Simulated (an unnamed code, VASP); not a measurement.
# Ti3N2F2 (Ti3N2F2 MXene sheet) in two plane-wave programs, part 2 of 3

Aim: how closely do two programs agree when they are given the same cell, functional and k mesh? The cell is taken from a series of runs on this material, whose earlier steps may have relaxed, scaled, displaced or heated it; both programs get it as it stands.

VASP 6.6.1 and the unnamed code.

So far: The starting structure; VASP: zone-centre phonons, PBE.

### Step 2. VASP: zone-centre phonons, PBE (continued)

Level of this step: PBE, no spin polarisation; plane waves and PAW (F, Ti_sv, N) (VASP).

Parts of OUTCAR (step 2):

```text
ion  position               nearest neighbor table
   1  0.000  0.000  0.163-   3 2.15   3 2.15   3 2.15
   2  0.000  0.000  0.351-   5 2.15   5 2.15   5 2.15
   3  0.333  0.667  0.196-   6 2.05   6 2.05   6 2.05   1 2.15   1 2.15   1 2.15   4 2.92   4 2.92
                             4 2.92
   4  0.000  0.000  0.257-   7 2.15   7 2.15   7 2.15   6 2.15   6 2.15   6 2.15   5 2.92   5 2.92
                             5 2.92   3 2.92   3 2.92   3 2.92
   5  0.667  0.333  0.318-   7 2.05   7 2.05   7 2.05   2 2.15   2 2.15   2 2.15   4 2.92   4 2.92
                             4 2.92
   6  0.667  0.333  0.224-   3 2.05   3 2.05   3 2.05   4 2.15   4 2.15   4 2.15
   7  0.333  0.667  0.290-   5 2.05   5 2.05   5 2.05   4 2.15   4 2.15   4 2.15

  LATTYP: Found a hexagonal cell.
 ALAT       =     3.0192466924
 C/A-ratio  =    12.6853770713

 Subroutine GETGRP returns: Found 12 space group operations
 (whereof  6 operations were pure point group operations)

The static configuration has the point symmetry C_3v.
 The point group associated with its full space group is D_3d.

 Found      7 irreducible k-points:

   k-points           NKPTS =      7   k-points in BZ     NKDIM =      7   number of bands    NBANDS=     37

   dimension x,y,z NGX =    24 NGY =   24 NGZ =  320
   dimension x,y,z NGXF=    48 NGYF=   48 NGZF=  640

   ENCUT  =  600.0 eV  44.10 Ry    6.64 a.u.   6.03  6.03 76.50*2*pi/ulx,y,z

   NELECT =      60.0000    total number of electrons

 k-points in reciprocal lattice and weights: Automatic mesh
   0.00000000  0.00000000  0.00000000       0.028
   0.16666667  0.00000000  0.00000000       0.167
   0.33333333  0.00000000  0.00000000       0.167
   0.50000000  0.00000000  0.00000000       0.083
   0.16666667  0.16666667  0.00000000       0.167
   0.33333333  0.16666667  0.00000000       0.333
   0.33333333  0.33333333  0.00000000       0.056

 average (electrostatic) potential at core
       1 -83.1195       2 -83.1195       3 -83.2386       4 -82.8907       5 -83.2386
       6 -71.0600       7 -71.0600

  Total        0.1350434      0.1350434      0.2313291     -0.0000000     -0.0000000      0.0000000
  in kB        0.7155733      0.7155733      1.2257756     -0.0000000     -0.0000000      0.0000000
  external PRESSURE =       0.8856407 kB  Pullay stress =       0.0000000 kB

  energy-cutoff  :      600.00
  volume of cell :      302.36
      direct lattice vectors                 reciprocal lattice vectors
     3.019246692  0.000000000  0.000000000     0.331208444  0.191223284  0.000000000
    -1.509623346  2.614744336  0.000000000     0.000000000  0.382446569  0.000000000
     0.000000000  0.000000000 38.300282764     0.000000000  0.000000000  0.026109468

 POSITION                                       TOTAL-FORCE (eV/Angst)
 -----------------------------------------------------------------------------------
      0.00000      0.00000      6.24393        -0.000000      0.000000      0.004817
      0.00000      0.00000     13.45607         0.000000      0.000000     -0.004817
     -0.00000      1.74316      7.51077         0.000000     -0.000000     -0.108342
      0.00000      0.00000      9.85000        -0.000000      0.000000     -0.000000
      1.50962      0.87158     12.18923        -0.000000      0.000000      0.108342
      1.50962      0.87158      8.59836        -0.000000      0.000000      0.026657
     -0.00000      1.74316     11.10164         0.000000     -0.000000     -0.026657
 -----------------------------------------------------------------------------------
    total drift:                               -0.000000      0.000000     -0.000189

 Eigenvectors and eigenvalues of the dynamical matrix
 ----------------------------------------------------

   1 f  =   16.400647 THz   103.048305 2PiTHz  547.066702 cm-1    67.827596 meV
             X         Y         Z           dx          dy          dz
      0.000000  0.000000  6.243933     0.013325   -0.000000    0.000000
      0.000000  0.000000 13.456067    -0.013325    0.000000    0.000000
     -0.000000  1.743163  7.510773    -0.213112    0.000005    0.000000
      0.000000  0.000000  9.850000     0.000000   -0.000000    0.000000
      1.509623  0.871581 12.189227     0.213112   -0.000005   -0.000000
      1.509623  0.871581  8.598357     0.674096   -0.000015   -0.000000
     -0.000000  1.743163 11.101643    -0.674096    0.000015    0.000000

   2 f  =   16.400647 THz   103.048305 2PiTHz  547.066702 cm-1    67.827596 meV
             X         Y         Z           dx          dy          dz
      0.000000  0.000000  6.243933    -0.000000   -0.013325   -0.000000
      0.000000  0.000000 13.456067     0.000000    0.013325   -0.000000
     -0.000000  1.743163  7.510773     0.000005    0.213112    0.000000
      0.000000  0.000000  9.850000    -0.000000   -0.000000    0.000000
      1.509623  0.871581 12.189227    -0.000005   -0.213112    0.000000
      1.509623  0.871581  8.598357    -0.000015   -0.674096   -0.000000
     -0.000000  1.743163 11.101643     0.000015    0.674096   -0.000000

   3 f  =   16.271120 THz   102.234460 2PiTHz  542.746133 cm-1    67.291914 meV
             X         Y         Z           dx          dy          dz
      0.000000  0.000000  6.243933    -0.000000   -0.000000   -0.228541
      0.000000  0.000000 13.456067    -0.000000   -0.000000   -0.228541
     -0.000000  1.743163  7.510773    -0.000000   -0.000000    0.347639
      0.000000  0.000000  9.850000    -0.000000   -0.000000    0.193105
      1.509623  0.871581 12.189227    -0.000000    0.000000    0.347639
      1.509623  0.871581  8.598357     0.000000    0.000000   -0.555222
     -0.000000  1.743163 11.101643     0.000000   -0.000000   -0.555222

   4 f  =   16.122913 THz   101.303252 2PiTHz  537.802498 cm-1    66.678982 meV
             X         Y         Z           dx          dy          dz
      0.000000  0.000000  6.243933    -0.028879   -0.000001    0.000000
      0.000000  0.000000 13.456067    -0.028879   -0.000001   -0.000000
     -0.000000  1.743163  7.510773    -0.191543   -0.000003   -0.000000
      0.000000  0.000000  9.850000    -0.285814   -0.000005   -0.000000
      1.509623  0.871581 12.189227    -0.191543   -0.000003   -0.000000
      1.509623  0.871581  8.598357     0.649332    0.000011    0.000000
     -0.000000  1.743163 11.101643     0.649332    0.000011    0.000000

   5 f  =   16.122913 THz   101.303252 2PiTHz  537.802498 cm-1    66.678982 meV
             X         Y         Z           dx          dy          dz
      0.000000  0.000000  6.243933     0.000001   -0.028879    0.000000
      0.000000  0.000000 13.456067     0.000001   -0.028879    0.000000
     -0.000000  1.743163  7.510773     0.000003   -0.191543   -0.000000
      0.000000  0.000000  9.850000     0.000005   -0.285814   -0.000000
      1.509623  0.871581 12.189227     0.000003   -0.191543   -0.000000
      1.509623  0.871581  8.598357    -0.000011    0.649332    0.000000
     -0.000000  1.743163 11.101643    -0.000011    0.649332    0.000000

   6 f  =   15.859672 THz    99.649255 2PiTHz  529.021699 cm-1    65.590302 meV
             X         Y         Z           dx          dy          dz
      0.000000  0.000000  6.243933    -0.000000    0.000000   -0.133501
      0.000000  0.000000 13.456067    -0.000000    0.000000    0.133501
     -0.000000  1.743163  7.510773     0.000000   -0.000000    0.236148
      0.000000  0.000000  9.850000    -0.000000    0.000000   -0.000000
      1.509623  0.871581 12.189227    -0.000000    0.000000   -0.236148
      1.509623  0.871581  8.598357     0.000000    0.000000   -0.653002
     -0.000000  1.743163 11.101643     0.000000   -0.000000    0.653002

   7 f  =   14.414669 THz    90.570035 2PiTHz  480.821597 cm-1    59.614253 meV
             X         Y         Z           dx          dy          dz
      0.000000  0.000000  6.243933     0.000000    0.000000   -0.524347
      0.000000  0.000000 13.456067     0.000000   -0.000000   -0.524347
     -0.000000  1.743163  7.510773    -0.000000   -0.000000    0.273277
      0.000000  0.000000  9.850000     0.000000   -0.000000   -0.258609
      1.509623  0.871581 12.189227     0.000000   -0.000000    0.273277
      1.509623  0.871581  8.598357    -0.000000    0.000000    0.341966
     -0.000000  1.743163 11.101643    -0.000000    0.000000    0.341966

   8 f  =   14.275257 THz    89.694088 2PiTHz  476.171333 cm-1    59.037694 meV
             X         Y         Z           dx          dy          dz
      0.000000  0.000000  6.243933    -0.000000    0.000000   -0.550456
      0.000000  0.000000 13.456067     0.000000   -0.000000    0.550456
     -0.000000  1.743163  7.510773     0.000000   -0.000000    0.369362
      0.000000  0.000000  9.850000    -0.000000   -0.000000   -0.000000
      1.509623  0.871581 12.189227    -0.000000    0.000000   -0.369362
      1.509623  0.871581  8.598357    -0.000000    0.000000    0.246110
     -0.000000  1.743163 11.101643     0.000000   -0.000000   -0.246110

   9 f  =    8.171232 THz    51.341367 2PiTHz  272.562970 cm-1    33.793486 meV
             X         Y         Z           dx          dy          dz
      0.000000  0.000000  6.243933     0.000000   -0.000000    0.287554
      0.000000  0.000000 13.456067    -0.000000    0.000000    0.287554
     -0.000000  1.743163  7.510773    -0.000000    0.000000    0.275336
      0.000000  0.000000  9.850000    -0.000000    0.000000   -0.817008
      1.509623  0.871581 12.189227     0.000000   -0.000000    0.275336
      1.509623  0.871581  8.598357    -0.000000    0.000000   -0.088045
     -0.000000  1.743163 11.101643     0.000000   -0.000000   -0.088045

  10 f  =    7.880983 THz    49.517674 2PiTHz  262.881284 cm-1    32.593111 meV
             X         Y         Z           dx          dy          dz
      0.000000  0.000000  6.243933     0.563597   -0.000008   -0.000000
      0.000000  0.000000 13.456067    -0.563597    0.000008   -0.000000
     -0.000000  1.743163  7.510773    -0.403843    0.000005   -0.000000
      0.000000  0.000000  9.850000    -0.000000   -0.000000    0.000000
      1.509623  0.871581 12.189227     0.403843   -0.000005   -0.000000
      1.509623  0.871581  8.598357    -0.138814    0.000002    0.000000
     -0.000000  1.743163 11.101643     0.138814   -0.000002    0.000000

  11 f  =    7.880983 THz    49.517674 2PiTHz  262.881284 cm-1    32.593111 meV
             X         Y         Z           dx          dy          dz
      0.000000  0.000000  6.243933    -0.000008   -0.563597   -0.000000
      0.000000  0.000000 13.456067     0.000008    0.563597   -0.000000
     -0.000000  1.743163  7.510773     0.000005    0.403843   -0.000000
      0.000000  0.000000  9.850000    -0.000000   -0.000000    0.000000
      1.509623  0.871581 12.189227    -0.000005   -0.403843   -0.000000
      1.509623  0.871581  8.598357     0.000002    0.138814    0.000000
     -0.000000  1.743163 11.101643    -0.000002   -0.138814    0.000000

  12 f  =    7.688717 THz    48.309634 2PiTHz  256.467994 cm-1    31.797964 meV
             X         Y         Z           dx          dy          dz
      0.000000  0.000000  6.243933     0.559505    0.000034   -0.000000
      0.000000  0.000000 13.456067     0.559505    0.000034   -0.000000
     -0.000000  1.743163  7.510773    -0.409493   -0.000025   -0.000000
      0.000000  0.000000  9.850000     0.179358    0.000011    0.000000
    [... 91 further lines ...]
      1.509623  0.871581  8.598357     0.196465   -0.169716    0.000000
     -0.000000  1.743163 11.101643     0.196465   -0.169716    0.000000

 ELASTIC MODULI CONTR FROM IONIC RELAXATION (kBar)
 Direction    XX          YY          ZZ          XY          YZ          ZX
 --------------------------------------------------------------------------------
 XX        -312.4674   -243.5229   -370.7708     -0.0000     95.5878      0.0000
 YY        -243.5229   -312.4674   -370.7708      0.0000    -95.5878     -0.0000
 ZZ        -370.7708   -370.7708   -688.2569      0.0000      0.0000     -0.0000
 XY          -0.0000      0.0000      0.0000    -34.4723      0.0000     94.0800
 YZ          95.5878    -95.5878      0.0000      0.0000   -284.6266     -0.0000
 ZX           0.0000     -0.0000     -0.0000     94.0800     -0.0000   -270.4559
 --------------------------------------------------------------------------------
```

This run has no spin polarisation, so a moment on Ti, if there is one, isn't seen. Energies printed during the response cycles are not total energies of the cell.

[end of part 2 of 3]

[Lines on the potential files, build, host, timing and source positions are cut from VASP's logs without a mark.]

[Logs are printed without paths, hosts, clocks, repeated set-up lines and the standing remarks that a program may print on its own settings, such as how far it seeks lower states.]

[Hosts, paths, dates, database ids (printed as entryN), source tags and the programs' standing remarks are cut or masked in the printed files.]

[VASP runs that did not converge can be left out without a line of their own.]
